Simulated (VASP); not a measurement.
# Ga2SnS4 in VASP: single point with PBEsol

Aim: the single point of Ga2SnS4 with PBEsol.

Everything below comes from runs of VASP 6.6.1. Logs are shortened: lines on timing, memory, paths and dates and some standing lists are left out, and cuts for length are marked.

## (1) The cell of the first run

The cell holds a slab with vacuum, 7 atoms: a = 3.579 Å, b = 3.579 Å, c = 43.800 Å, α = 90.00°, β = 90.00°, γ = 120.00°.

## (2) Single point, PBEsol

The input, INCAR:

```
SYSTEM = Ga2SnS4
  ALGO = Normal
  DIPOL = 0.5 0.5 0.502
  EDIFF = 1E-6
  ENCUT = 520
  GGA = PS
  IDIPOL = 3
  ISIF = 2
  ISMEAR = 0
  LASPH = .TRUE.
  LCHARG = .TRUE.
  LDIPOL = .TRUE.
  LELF = .TRUE.
  LREAL = .FALSE.
  LUSENCCL = .FALSE.
  LVACPOTAV = .TRUE.
  LVHAR = .TRUE.
  LWAVE = .FALSE.
  NBANDS = 41
  NELM = 100
  PREC = Accurate
  SIGMA = 0.01
```

The input, KPOINTS:

```
k-points
0
G
  6 6 1
  0 0 0
```

The input, POSCAR:

```
Ga2SnS4
1.0
    3.5790163245      0.0000000000      0.0000000000
   -1.7895081622      3.0995190576      0.0000000000
    0.0000000000      0.0000000000     43.8000000000
Sn S Ga
1 4 2
Direct
    0.0000000000      0.0000000000      0.4164014633
    0.3333333333      0.6666666667      0.4504654266
    0.6666666667      0.3333333333      0.3823040305
    0.6666666667      0.3333333333      0.6176959695
    0.6666666667      0.3333333333      0.5133943961
    0.0000000000      0.0000000000      0.5931426341
    0.0000000000      0.0000000000      0.5378144638
```

Potentials or basis: VASP PAW PBE potentials, release 64 (Sn_d, S, Ga_d).

Run with:

```sh
$ cat potpaw_PBE.64/Sn_d/POTCAR potpaw_PBE.64/S/POTCAR potpaw_PBE.64/Ga_d/POTCAR > POTCAR
$ mpirun -np 1 vasp_std > vasp.out
```

OUTCAR:

```text
SYSTEM = Ga2SnS4
   EDIFF = 1E-6
   ENCUT = 520
   GGA = PS
   ISIF = 2
   ISMEAR = 0
   LASPH = .TRUE.
   LREAL = .FALSE.
   NELM = 100
   PREC = Accurate

 ion  position               nearest neighbor table
   1  0.000  0.000  0.416-   2 2.55   2 2.55   2 2.55   3 2.55   3 2.55   3 2.55
   2  0.333  0.667  0.450-   1 2.55   1 2.55   1 2.55
   3  0.667  0.333  0.382-   1 2.55   1 2.55   1 2.55
   4  0.667  0.333  0.618-   6 2.33   6 2.33   6 2.33
   5  0.667  0.333  0.513-   7 2.33   7 2.33   7 2.33
   6  0.000  0.000  0.593-   4 2.33   4 2.33   4 2.33   7 2.42
   7  0.000  0.000  0.538-   5 2.33   5 2.33   5 2.33   6 2.42

  LATTYP: Found a hexagonal cell.
 ALAT       =     3.5790163245
 C/A-ratio  =    12.2379995029

  Lattice vectors:

 A1 = (   3.5790163245,   0.0000000000,   0.0000000000)
 A2 = (  -1.7895081622,   3.0995190576,   0.0000000000)
 A3 = (   0.0000000000,   0.0000000000,  43.8000000000)

Analysis of symmetry for initial positions (statically):
=====================================================================
 Subroutine PRICEL returns:
 Original cell was already a primitive cell.

 Routine SETGRP: Setting up the symmetry group for a
 hexagonal supercell.

 Subroutine GETGRP returns: Found  6 space group operations
 (whereof  6 operations were pure point group operations)
 out of a pool of 24 trial point group operations.

The static configuration has the point symmetry C_3v.

Analysis of symmetry for dynamics (positions and initial velocities):
=====================================================================
 Subroutine PRICEL returns:
 Original cell was already a primitive cell.

 Routine SETGRP: Setting up the symmetry group for a
 hexagonal supercell.

 Subroutine GETGRP returns: Found  6 space group operations
 (whereof  6 operations were pure point group operations)
 out of a pool of 24 trial point group operations.

The dynamic configuration has the point symmetry C_3v.

 Subroutine INISYM returns: Found  6 space group operations
 (whereof  6 operations are pure point group operations),
 and found     1 'primitive' translations

----------------------------------------------------------------------------------------

                                     Primitive cell

  volume of cell :     485.8834
[... 89 lines left out ...]
   POTIM  = 0.5000    time-step for ionic-motion
   TEBEG  =    0.0;   TEEND  =   0.0 temperature during run
   PSTRESS=    0.0 pullay stress
   NELECT =      64.0000    total number of electrons
   NUPDOWN=      -1.0000    fix difference up-down
   EMIN   =  10.00;   EMAX   =-10.00  energy-range for DOS
   EFERMI =   0.00;   METHOD = LEGACY
   ISMEAR =     0;   SIGMA  =   0.01  broadening in eV -4-tet -1-fermi 0-gaus
   EFERMI_NEDOS =   21; number of points for ismear=-14 and -15
   IALGO  =     38    algorithm
   IMIX   =      4    mixing-type and parameters
     AMIX     =   0.40;   BMIX     =  1.00
     AMIX_MAG =   1.60;   BMIX_MAG =  1.00
  volume/ion in A,a.u.               =      69.41       468.41
  Fermi-wavevector in a.u.,A,eV,Ry     =   0.832960  1.574066  9.440025  0.693822
  Thomas-Fermi vector in A             =   1.946104
   LORBIT       =      0    0 simple, 1 ext, 2 COOP (PROOUT), +10 PAW based schemes
   GGA     = PS    functional components
   LHFCALC =     F    Hartree Fock is set to
   AEXX    =    0.0000 exact exchange contribution
   IVDW    =     0    specifies the selected vdW correction
   LEPSILON=     F    determine dielectric tensor
   LRPA    =     F    only Hartree local field effects (RPA)
 non-spin polarized calculation
 Gauss-broadening in eV      SIGMA  =   0.01
  energy-cutoff  :      520.00
  volume of cell :      485.88
 maximum number of plane-waves:     13243
 NGX is ok and might be reduce to    28
   NGX = 13   NGY = 13   NGZ =163

 dipolmoment           0.000000      0.000000      0.000384 electrons x Angstroem

 number of electron      63.9999990 magnetization

 dipolmoment           0.000000      0.000000     -0.003456 electrons x Angstroem

 Free energy of the ion-electron system (eV)
  ---------------------------------------------------
  ext. energy  EPLUGINS =         0.00000000
  ---------------------------------------------------
  free energy    TOTEN  =       -32.26421168 eV

  energy without entropy =      -32.26421168  energy(sigma->0) =      -32.26421168

 E-fermi :  -2.7454     XC(G=0):  -3.2584

 val. band max:       -2.8286063409   @ k =   0.1667   0.0000   0.0000
 cond. band min:      -1.8292274517   @ k =   0.5000   0.0000   0.0000
 fundamental gap:      0.9993788891
 Fermi energy:        -2.7453784908

 k-point     1 :       0.0000    0.0000    0.0000
  band No.  band energies     occupation
      1     -24.1273      2.00000
      2     -24.1273      2.00000
      3     -24.0712      2.00000
      4     -24.0391      2.00000
      5     -24.0391      2.00000
      6     -17.3087      2.00000
[... 297 lines left out ...]
     40       4.1318      0.00000
     41       4.4033      0.00000

------------------------ aborting loop because EDIFF is reached ----------------------------------------

 vacuum level on the upper side and lower side of the slab       (xc-potential included)        -0.159        -0.123

  FORCE on cell =-STRESS in cart. coord.  units (eV):
  Direction    XX          YY          ZZ          XY          YZ          ZX
  --------------------------------------------------------------------------------------
  -------------------------------------------------------------------------------------
  Total        1.5259240      1.5259240      1.0874384      0.0000000      0.0000000     -0.0000000
  in kB        5.0316613      5.0316613      3.5857760      0.0000000      0.0000000     -0.0000000
  external PRESSURE =       4.5496995 kB  Pullay stress =       0.0000000 kB

 VOLUME and BASIS-vectors are now :
 -----------------------------------------------------------------------------
  energy-cutoff  :      520.00
  volume of cell :      485.88
      direct lattice vectors                 reciprocal lattice vectors
     3.579016324  0.000000000  0.000000000     0.279406381  0.161315349 -0.000000000
    -1.789508162  3.099519058  0.000000000     0.000000000  0.322630699  0.000000000
     0.000000000  0.000000000 43.800000000     0.000000000 -0.000000000  0.022831050

 POSITION                                       TOTAL-FORCE (eV/Angst)
 -----------------------------------------------------------------------------------
      0.00000      0.00000     18.23838         0.000000      0.000000     -0.072735
     -0.00000      2.06635     19.73039         0.000000     -0.000000     -0.021963
      1.78951      1.03317     16.74492         0.000000     -0.000000     -0.056070
      1.78951      1.03317     27.05508        -0.000000     -0.000000      0.055981
      1.78951      1.03317     22.48667         0.000000     -0.000000      0.017156
      0.00000      0.00000     25.97965        -0.000000     -0.000000      0.042949
      0.00000      0.00000     23.55627         0.000000      0.000000      0.034684
 -----------------------------------------------------------------------------------
    total drift:                               -0.000001      0.000001     -0.001714

  FREE ENERGIE OF THE ION-ELECTRON SYSTEM (eV)
  ---------------------------------------------------
  free  energy   TOTEN  =       -32.2642116801 eV

  energy  without entropy=      -32.2642116801  energy(sigma->0) =      -32.26421168

 vacuum level on the upper side and lower side of the slab         3.197         3.253
```

It took 67 s on 1 × NVIDIA H100 80GB with 1 thread of AMD EPYC 7R13 (Zen 3), shared host; peak memory 1.6 GiB.

Results:

```
Free energy                            : -32.2642 eV
Largest force                          : 0.073 eV/Å
Band gap on the k mesh                 : 1.00 eV, indirect (least direct gap 1.86 eV)
Ionisation potential of the upper face : 6.03 eV
```

Forces in eV/Å, atoms in the order of the input:
```
Sn   0.000  0.000 -0.073
S    0.000  0.000 -0.022
S    0.000  0.000 -0.056
S    0.000  0.000  0.056
S    0.000  0.000  0.017
Ga   0.000  0.000  0.043
Ga   0.000  0.000  0.035
```

Levels at points of the mesh, in eV from the valence-band top:
| k point | band 30 | band 31 | band 32 | band 33 | band 34 | band 35 |
| --- | --- | --- | --- | --- | --- | --- |
| (0.00, 0.00, 0.00) | -0.58 | -0.58 | -0.08 | 2.11 | 2.72 | 3.33 |
| (0.50, 0.00, 0.00) | -1.60 | -1.14 | -0.86 | 1.00 | 2.26 | 2.61 |

Caveat: the PAW data sets were made with another functional, which shifts forces and pressure a little; spin-orbit coupling is left out, which moves the levels of the heavy elements.
